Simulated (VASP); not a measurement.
# GaSb in VASP: a series of runs

The runs below take GaSb through single point, with PBEsol.

Program: VASP 6.6.1. These are calculated values, not measurements. Logs are shortened: lines on timing, memory, paths and dates and some standing lists are left out, and cuts for length are marked.

**1. The cell of the first run**

The cell holds a disordered packing, 24 atoms: a = 9.248 Å, b = 8.965 Å, c = 8.617 Å, α = 92.86°, β = 93.50°, γ = 89.10°.

**2. Single point, PBEsol**

Contents of INCAR:

```
ALGO     = Normal         # electronic algorithm
EDIFF    = 1E-6           # SCF threshold, eV
ENCUT    = 520            # plane-wave cutoff, eV
GGA      = PS             # functional
ISIF     = 2              # what is computed and relaxed
ISMEAR   = -1             # smearing method
ISYM     = 0            
LASPH    = True           # aspherical terms in the spheres
LCHARG   = False          # write CHGCAR
LREAL    = Auto         
LWAVE    = False          # write WAVECAR
NBANDS   = 126            # bands
NELM     = 80             # most SCF steps
PREC     = Accurate       # precision mode
SIGMA    = 0.0827         # smearing width, eV
```

Contents of KPOINTS:

```
Automatic mesh
0
Gamma
  1 1 1
  0.25 0.25 0.25
```

Contents of POSCAR:

```
GaSb
1.0
    9.2437400000      0.0683250000     -0.2718080000
    0.0683250000      8.9619300000     -0.2181150000
   -0.2718080000     -0.2181150000      8.6095790000
Ga Sb
12 12
Direct
    0.1725457810      0.1792156415      0.4918149823
    0.3775118609      0.3575887342      0.9322637275
    0.5835245751      0.2696843508      0.3402314852
    0.5950961431      0.7174164626      0.3686223431
    0.7664558748      0.1414207632      0.6281139680
    0.9869702526      0.9401885232      0.9243906851
    0.9659691304      0.0593729460      0.2502396769
    0.7128459649      0.8890796273      0.0575594740
    0.8585643942      0.3281731365      0.3893500663
    0.9397175619      0.3100825925      0.7154101746
    0.4370579353      0.5081350317      0.4678017027
    0.9377507736      0.6194725949      0.7457573044
    0.5600626800      0.6060534122      0.7616236354
    0.5613502351      0.9239594363      0.7907940559
    0.1075254125      0.4579321223      0.3840327305
    0.2573764737      0.8092732087      0.4691245194
    0.7888929935      0.2283232090      1.0122766913
    0.1257169751      0.4046407294      0.0060083184
    0.6073209274      0.4810335839      0.1160832982
    0.3043934321      0.0874423546      0.0364163055
    0.4950019860      0.2410405050      0.6544169058
    0.2588406481      0.6761179284      0.8395242579
    0.9576333307      0.7563292616      0.2533947545
    0.4411284757      0.9673922172      0.3087473850
```

Potentials or basis: VASP PAW PBE potentials, release 64 (Ga_d, Sb).

On the command line:

```console
cat potpaw_PBE.64/Ga_d/POTCAR potpaw_PBE.64/Sb/POTCAR > POTCAR
mpirun -np 1 vasp_std > vasp.out
```

OUTCAR:

```text
EDIFF = 1E-6
   ENCUT = 520
   GGA = PS
   ISIF = 2
   ISMEAR = -1
   ISYM = 0
   LASPH = True
   LREAL = Auto
   NELM = 80
   PREC = Accurate

 ion  position               nearest neighbor table
   1  0.173  0.179  0.492-  15 2.75   7 2.91  21 3.26
   2  0.378  0.358  0.932-  18 2.48  20 2.73  19 2.78  21 2.83  22 3.17  13 3.27
   3  0.584  0.270  0.340-   9 2.61  11 2.73  19 2.79  21 2.90  24 3.02
   4  0.595  0.717  0.369-  11 2.60  24 2.69  19 2.97
   5  0.766  0.141  0.628-  10 2.29  21 2.67   9 2.89  14 3.17
   6  0.987  0.940  0.924-   8 2.90  17 3.23  20 3.31
   7  0.966  0.059  0.250-  23 2.72   9 2.83   1 2.91  17 3.00
   8  0.713  0.889  0.058-  14 2.65   6 2.90  23 3.01  17 3.18
   9  0.859  0.328  0.389-  15 2.60   3 2.61   7 2.83  10 2.88   5 2.89
  10  0.940  0.310  0.715-   5 2.29  12 2.77   9 2.88  18 3.04  17 3.11
  11  0.437  0.508  0.468-   4 2.60   3 2.73  13 2.82  21 2.97  15 3.12  16 3.15
  12  0.938  0.619  0.746-  10 2.77  22 3.07
  13  0.560  0.606  0.762-  11 2.82  14 2.85  22 2.96   2 3.27  19 3.31  21 3.41
  14  0.561  0.924  0.791-   8 2.65  13 2.85  21 3.17   5 3.17  20 3.53  22 3.66
  15  0.108  0.458  0.384-   9 2.60   1 2.75  11 3.12  23 3.22  18 3.28  16 3.49
  16  0.257  0.809  0.469-  24 2.71  11 3.15  23 3.27  22 3.46  15 3.49
  17  0.789  0.228  0.012-  19 2.93   7 3.00  10 3.11   8 3.18   6 3.23  18 3.52
  18  0.126  0.405  0.006-   2 2.48  10 3.04  22 3.19  20 3.28  15 3.28  17 3.52
  19  0.607  0.481  0.116-   2 2.78   3 2.79  17 2.93   4 2.97  13 3.31
  20  0.304  0.087  0.036-   2 2.73  24 2.85  18 3.28   6 3.31  14 3.53
  21  0.495  0.241  0.654-   5 2.67   2 2.83   3 2.90  11 2.97  14 3.17   1 3.26  13 3.41  24 3.78

  22  0.259  0.676  0.840-  13 2.96  12 3.07   2 3.17  18 3.19  16 3.46  14 3.66
  23  0.958  0.756  0.253-   7 2.72   8 3.01  15 3.22  16 3.27
  24  0.441  0.967  0.309-   4 2.69  16 2.71  20 2.85   3 3.02  21 3.78

IMPORTANT INFORMATION: All symmetrisations will be switched off!
NOSYMM: (Re-)initialisation of all symmetry stuff for point group C_1.

----------------------------------------------------------------------------------------

                                     Primitive cell

  volume of cell :     712.0986

  direct lattice vectors                    reciprocal lattice vectors
     9.243740000  0.068325000 -0.271808000     0.108286782 -0.000742824  0.003399840
     0.068325000  8.961930000 -0.218115000    -0.000742824  0.111657045  0.002805267
    -0.271808000 -0.218115000  8.609579000     0.003399840  0.002805267  0.116328101

  length of vectors
     9.247987732  8.964844214  8.616629521     0.108342687  0.111694750  0.116411578

  position of ions in fractional coordinates (direct lattice)
     0.172545781  0.179215642  0.491814982
     0.377511861  0.357588734  0.932263728
     0.583524575  0.269684351  0.340231485
     0.595096143  0.717416463  0.368622343
     0.766455875  0.141420763  0.628113968
     0.986970253  0.940188523  0.924390685
[... 16 lines left out ...]
     0.957633331  0.756329262  0.253394755
     0.441128476  0.967392217  0.308747385

  ion indices of the primitive-cell ions
   primitive index   ion index
                 1           1
                 2           2
                 3           3
                 4           4
                 5           5
                 6           6
[... 16 lines left out ...]
                23          23
                24          24

----------------------------------------------------------------------------------------

 KPOINTS: Automatic mesh

Automatic generation of k-mesh.
 Grid dimensions read from file:
 generate k-points for:    1    1    1

 Generating k-lattice:

  Cartesian coordinates                     Fractional coordinates (reciprocal lattice)
     0.108286782 -0.000742824  0.003399840     1.000000000 -0.000000000 -0.000000000
    -0.000742824  0.111657045  0.002805267    -0.000000000  1.000000000  0.000000000
     0.003399840  0.002805267  0.116328101    -0.000000000  0.000000000  1.000000000

  Length of vectors
[... 40 lines left out ...]
   TEBEG  =    0.0;   TEEND  =   0.0 temperature during run
   PSTRESS=    0.0 pullay stress
   NELECT =     216.0000    total number of electrons
   NUPDOWN=      -1.0000    fix difference up-down
   EMIN   =  10.00;   EMAX   =-10.00  energy-range for DOS
   EFERMI =   0.00;   METHOD = LEGACY
   ISMEAR =    -1;   SIGMA  =   0.08  broadening in eV -4-tet -1-fermi 0-gaus
   EFERMI_NEDOS =   21; number of points for ismear=-14 and -15
   IALGO  =     38    algorithm
   IMIX   =      4    mixing-type and parameters
     AMIX     =   0.40;   BMIX     =  1.00
     AMIX_MAG =   1.60;   BMIX_MAG =  1.00
  volume/ion in A,a.u.               =      29.67       200.23
  Fermi-wavevector in a.u.,A,eV,Ry     =   1.099966  2.078635 16.462039  1.209926
  Thomas-Fermi vector in A             =   2.236370
   LORBIT       =      0    0 simple, 1 ext, 2 COOP (PROOUT), +10 PAW based schemes
   GGA     = PS    functional components
   LHFCALC =     F    Hartree Fock is set to
   AEXX    =    0.0000 exact exchange contribution
   IVDW    =     0    specifies the selected vdW correction
   LEPSILON=     F    determine dielectric tensor
   LRPA    =     F    only Hartree local field effects (RPA)
 non-spin polarized calculation
  energy-cutoff  :      520.00
  volume of cell :      712.10
 maximum number of plane-waves:     19179
 NGX is ok and might be reduce to    70
   NGX = 35   NGY = 33   NGZ = 33

 number of electron     215.9999988 magnetization

 Free energy of the ion-electron system (eV)
  ---------------------------------------------------
  ext. energy  EPLUGINS =         0.00000000
  ---------------------------------------------------
  free energy    TOTEN  =       -87.02189700 eV

  energy without entropy =      -86.77233785  energy(sigma->0) =      -86.89711742

 E-fermi :   4.4065     XC(G=0):  -9.2761

 val. band max:        4.3282260736   @ k =   0.2500   0.2500   0.2500
 cond. band min:       4.4843506990   @ k =   0.2500   0.2500   0.2500
 fundamental gap:      0.1561246254
 Fermi energy:         4.4064941396

 k-point     1 :       0.2500    0.2500    0.2500
  band No.  band energies     occupation
      1     -10.9400      2.00000
      2     -10.7426      2.00000
      3     -10.7074      2.00000
      4     -10.6803      2.00000
      5     -10.6083      2.00000
      6     -10.6043      2.00000
[... 112 lines left out ...]
    119       5.9428      0.00000
    120       6.0093      0.00000
 [bands above 120 left out]

------------------------ aborting loop because EDIFF is reached ----------------------------------------

  FORCE on cell =-STRESS in cart. coord.  units (eV):
  Direction    XX          YY          ZZ          XY          YZ          ZX
  --------------------------------------------------------------------------------------
  -------------------------------------------------------------------------------------
  Total      -11.5381506     -4.8324895    -10.2284571     -0.4393976     -0.7634440     -0.4712159
  in kB      -25.9601160    -10.8727987    -23.0133876     -0.9886171     -1.7177013     -1.0602062
  external PRESSURE =     -19.9487674 kB  Pullay stress =       0.0000000 kB

 VOLUME and BASIS-vectors are now :
 -----------------------------------------------------------------------------
  energy-cutoff  :      520.00
  volume of cell :      712.10
      direct lattice vectors                 reciprocal lattice vectors
     9.243740000  0.068325000 -0.271808000     0.108286782 -0.000742824  0.003399840
     0.068325000  8.961930000 -0.218115000    -0.000742824  0.111657045  0.002805267
    -0.271808000 -0.218115000  8.609579000     0.003399840  0.002805267  0.116328101

 POSITION                                       TOTAL-FORCE (eV/Angst)
 -----------------------------------------------------------------------------------
      1.47353      1.51063      4.14833         0.216145     -0.527368      0.432624
      3.26066      3.02714      7.84579         1.828341     -0.047687     -0.535302
      5.31990      2.38255      2.71182        -0.102824     -0.319538     -0.086670
      5.44974      6.38969      2.85545         0.579631     -0.128528      0.008854
      6.92386      1.18277      5.16862        -0.892036     -1.366609     -0.205638
      8.93628      8.29171      7.48528         0.135815     -0.334765      0.064610
[... 16 lines left out ...]
      8.83491      6.78833      1.75636         0.040678      0.126647     -0.219351
      4.05985      8.63250      2.32728         1.019025      0.878274     -0.616203
 -----------------------------------------------------------------------------------
    total drift:                                0.013557     -0.002953      0.005852

  FREE ENERGIE OF THE ION-ELECTRON SYSTEM (eV)
  ---------------------------------------------------
  free  energy   TOTEN  =       -87.0218969975 eV

  energy  without entropy=      -86.7723378466  energy(sigma->0) =      -86.89711742
```

It took 3.4 min on 1 thread of Intel Xeon Platinum 8259CL at 2.50GHz (Skylake/Cascade Lake), shared host; peak memory 0.63 GiB.

Results:

```
Free energy   : -87.0219 eV
Pressure      : -2.0 GPa
Largest force : 2.301 eV/Å
```

Forces in eV/Å, atoms in the order of the input:
```
Ga   0.216 -0.527  0.433
Ga   1.828 -0.048 -0.535
Ga  -0.103 -0.320 -0.087
Ga   0.580 -0.129  0.009
Ga  -0.892 -1.367 -0.206
Ga   0.136 -0.335  0.065
Ga  -0.056  0.450 -0.042
Ga   0.314 -0.019  0.687
Ga  -0.501 -0.820 -0.442
Ga   1.558  1.497  0.791
Ga  -0.176 -0.069  0.213
Ga   0.328 -0.030  0.213
Sb   0.369 -0.441  0.105
Sb  -0.369  1.002 -0.401
Sb   0.404  0.991 -0.192
Sb  -1.116 -0.547  0.951
Sb   0.434 -0.499  0.350
Sb  -1.443  0.417  0.268
Sb  -0.295  0.022 -0.604
Sb  -0.518 -0.486 -0.363
Sb  -1.403  0.187  0.205
Sb  -0.354  0.066 -0.582
Sb   0.041  0.127 -0.219
Sb   1.019  0.878 -0.616
```

Stress tensor (GPa, compression positive):
```
-2.60 -0.10 -0.11
-0.10 -1.09 -0.17
-0.11 -0.17 -2.30
```

Caveat: the k points lie up to 0.73 Å⁻¹ apart; the atoms stand as in a frame of molecular dynamics; the PAW data sets were made with another functional, which shifts forces and pressure a little; spin-orbit coupling is left out, which moves the levels of the heavy elements.

**3. Single point, PBEsol**

Contents of INCAR:

```
SYSTEM = GaSb
PREC = Accurate
ENCUT = 520
EDIFF = 1E-6
ISMEAR = -1
SIGMA = 0.0827
LREAL = Auto
LASPH = .TRUE.
NELM = 100
ALGO = Normal
ISIF = 2
LWAVE = .FALSE.
LCHARG = .TRUE.
GGA = PS
LELF = .TRUE.
LVHAR = .TRUE.
NBANDS = 126
ISYM = 0
```

KPOINTS is that of step 2.

Contents of POSCAR:

```
GaSb
1.0
    9.2437400000      0.0683250000     -0.2718080000
    0.0683250000      8.9619300000     -0.2181150000
   -0.2718080000     -0.2181150000      8.6095790000
Ga Sb
12 12
Direct
    0.1647839657      0.1906578009      0.5062317131
    0.4057794203      0.3464750743      0.9382997129
    0.5860805240      0.2816737476      0.3560982070
    0.6115434788      0.7079330438      0.3723269426
    0.7824000300      0.1251522997      0.6258516452
    0.9874409170      0.9330159752      0.9153829845
    0.9626626009      0.0630650665      0.2483764692
    0.6886302468      0.8827976617      0.0667423601
    0.8691670089      0.3120536363      0.3858087748
    0.9460295939      0.3227023258      0.7121432569
    0.4249475012      0.5067024336      0.4692674905
    0.9509929309      0.6288249772      0.7483255159
    0.5629607293      0.5989029316      0.7746300885
    0.5684764446      0.9272738063      0.7722857031
    0.0941357188      0.4548227484      0.3744513530
    0.2516455871      0.8109596716      0.4776172856
    0.7834200367      0.2319094908      1.0145372697
    0.1100015720      0.4071930313      0.0113440176
    0.6117687108      0.4672455133      0.1186331974
    0.3075052840      0.0810314828      0.0405005376
    0.4753932743      0.2386168048      0.6516486578
    0.2597754833      0.6804577066      0.8361575040
    0.9715042036      0.7647387958      0.2478994173
    0.4504157455      0.9771630625      0.3114761505
```

Potentials or basis: VASP PAW PBE potentials, release 64 (Ga_d, Sb).

On the command line:

```console
cat potpaw_PBE.64/Ga_d/POTCAR potpaw_PBE.64/Sb/POTCAR > POTCAR
mpirun -np 1 vasp_std > vasp.out
```

Wall time 3.3 min (1 thread of Intel Xeon Platinum 8259CL at 2.50GHz (Skylake/Cascade Lake), shared host); peak memory 0.64 GiB.

It converged, with:

| Item | Value |
| --- | --- |
| Free energy | -87.6167 eV |
| Pressure | -2.5 GPa |
| Largest force | 2.024 eV/Å |

Forces in eV/Å, atoms in the order of the input:
```
Ga   0.287 -0.673  0.579
Ga  -0.859 -0.112 -0.139
Ga   0.104 -0.537  0.193
Ga   0.242  0.195  0.164
Ga  -0.890 -0.650  0.171
Ga  -0.103 -0.273  0.259
Ga  -0.002  0.238 -0.215
Ga   0.230  0.088  0.448
Ga  -1.506 -1.219 -0.378
Ga   0.939  0.869  0.651
Ga  -0.099  0.348  0.390
Ga   0.181 -0.036  0.248
Sb   0.162  0.099 -0.243
Sb  -0.184  0.439 -0.077
Sb   1.260  1.554 -0.310
Sb  -0.461 -0.089  0.152
Sb   0.698 -1.055 -0.149
Sb   0.482  0.220 -0.301
Sb  -0.028  0.983 -0.132
Sb  -0.586 -0.232 -0.544
Sb  -0.511 -0.087 -0.019
Sb  -0.080 -0.103 -0.415
Sb   0.047  0.015 -0.213
Sb   0.677  0.019 -0.121
```

Stress tensor (GPa, compression positive):
```
-3.79  0.09  0.12
 0.09 -1.19 -0.07
 0.12 -0.07 -2.38
```

Levels at points of the mesh, in eV from the Fermi level:
```
           k point  band 104  band 105  band 106  band 107  band 108  band 109  band 110  band 111  band 112  band 113
(0.25, 0.25, 0.25)     -0.75     -0.61     -0.39     -0.24     -0.12      0.14      0.20      0.51      0.59      0.79
```

Caveat: the k points lie up to 0.73 Å⁻¹ apart; the atoms stand as in a frame of molecular dynamics; the PAW data sets were made with another functional, which shifts forces and pressure a little; spin-orbit coupling is left out, which moves the levels of the heavy elements.

**4. Single point, PBEsol**

Contents of INCAR:

```
SYSTEM = GaSb
PREC = Accurate
ENCUT = 520
EDIFF = 1E-7
ISMEAR = -1
SIGMA = 0.0827
LREAL = Auto
LASPH = .TRUE.
NELM = 60
ALGO = Normal
ISIF = 2
LWAVE = .FALSE.
LCHARG = .FALSE.
GGA = PS
NBANDS = 126
ISYM = 0
```

KPOINTS is that of step 3.

Contents of POSCAR:

```
GaSb
1.0
    9.2437400000      0.0683250000     -0.2718080000
    0.0683250000      8.9619300000     -0.2181150000
   -0.2718080000     -0.2181150000      8.6095790000
Ga Sb
12 12
Direct
    0.1571007935      0.1892614446      0.5336346890
    0.4146851149      0.3456199889      0.9386952179
    0.5882308964      0.2758503315      0.3701544476
    0.6163653678      0.7143001543      0.3747158387
    0.7911396290      0.1133823741      0.6231048553
    0.9799232786      0.9170531919      0.9121095286
    0.9544850045      0.0683271060      0.2485749683
    0.6682399023      0.8946382282      0.0756970775
    0.8636418153      0.2865409255      0.3715243949
    0.9603318981      0.3379114647      0.7248358429
    0.4171723545      0.5087380201      0.4731991165
    0.9669505208      0.6411183196      0.7512752261
    0.5666515931      0.5908481023      0.7951667869
    0.5756813311      0.9289337615      0.7610149322
    0.0899814476      0.4581620829      0.3692386933
    0.2536118686      0.8098838987      0.4828683913
    0.7793875987      0.2192228132      1.0221175238
    0.1066948535      0.4122666541      0.0082838030
    0.6097972121      0.4651263153      0.1106245482
    0.3115718262      0.0655937544      0.0380844054
    0.4581983902      0.2349899914      0.6399571721
    0.2547040686      0.6806398805      0.8281393749
    0.9838538999      0.7721217266      0.2437782023
    0.4673751000      0.9867778681      0.3101693295
```

On the command line:

```console
cat potpaw_PBE.64/Ga_d/POTCAR potpaw_PBE.64/Sb/POTCAR > POTCAR
mpirun -np 1 vasp_std > vasp.out
```

Run time: 3.6 min. Hardware: 1 thread of Intel Xeon Platinum 8259CL at 2.50GHz (Skylake/Cascade Lake), shared host; peak memory 0.63 GiB.

The run converged. Its results:

| Property | Result |
| --- | --- |
| Free energy | -87.9212 eV |
| Pressure | -2.4 GPa |
| Largest force | 2.123 eV/Å |

Forces on the atoms (eV/Å):
```
Ga   0.182 -0.204  0.214
Ga  -1.838 -0.971 -0.433
Ga   0.112  0.038 -0.169
Ga   0.229 -0.089  0.251
Ga  -0.301  0.045  0.426
Ga  -0.230  0.003  0.414
Ga   0.606 -0.957 -0.548
Ga   0.440  0.129  0.021
Ga  -0.630  0.427  0.224
Ga   0.104  0.119  0.031
Ga   0.100  0.330  0.308
Ga  -0.373 -0.330  0.076
Sb   0.042  0.721 -0.700
Sb  -0.216  0.073  0.020
Sb   0.244  0.468  0.057
Sb  -0.243  0.236 -0.199
Sb   0.311 -0.904 -0.436
Sb   0.918  0.220 -0.165
Sb   0.498  1.215  0.926
Sb  -0.405  0.051 -0.709
Sb  -0.226 -0.275  0.659
Sb   0.701 -0.061 -0.228
Sb   0.076  0.056 -0.169
Sb  -0.102 -0.341  0.130
```

Stress tensor (GPa, compression positive):
```
-3.39 -0.33  0.40
-0.33 -1.49  0.41
 0.40  0.41 -2.43
```

Levels at points of the mesh, in eV from the Fermi level:
| k point | band 106 | band 107 | band 108 | band 109 | band 110 | band 111 |
| --- | --- | --- | --- | --- | --- | --- |
| (0.25, 0.25, 0.25) | -0.40 | -0.20 | -0.15 | 0.11 | 0.28 | 0.59 |

Caveat: the k points lie up to 0.73 Å⁻¹ apart; the atoms stand as in a frame of molecular dynamics; the PAW data sets were made with another functional, which shifts forces and pressure a little; spin-orbit coupling is left out, which moves the levels of the heavy elements.

**5. Summary**

```csv
cell,pressure (GPa),largest force (eV/Å)
"as given, atomic positions A",-2.0,2.30
"as given, atomic positions B",-2.5,2.02
"as given, atomic positions C",-2.4,2.12
```

Alike in all rows: task single point; level PBEsol; potentials or basis VASP PAW PBE potentials, release 64 (Ga_d, Sb); no spin polarisation; k mesh 1 × 1 × 1, shifted; cutoff (eV) 520; smearing fermi-dirac 0.0827 eV.

Caveats: all runs use coarse meshes; the atoms stand as in a frame of molecular dynamics; the PAW data sets were made with another functional, which shifts forces and pressure a little; spin-orbit coupling is left out, which moves the levels of the heavy elements.

Absolute energies hang on the potentials; compare differences alone.
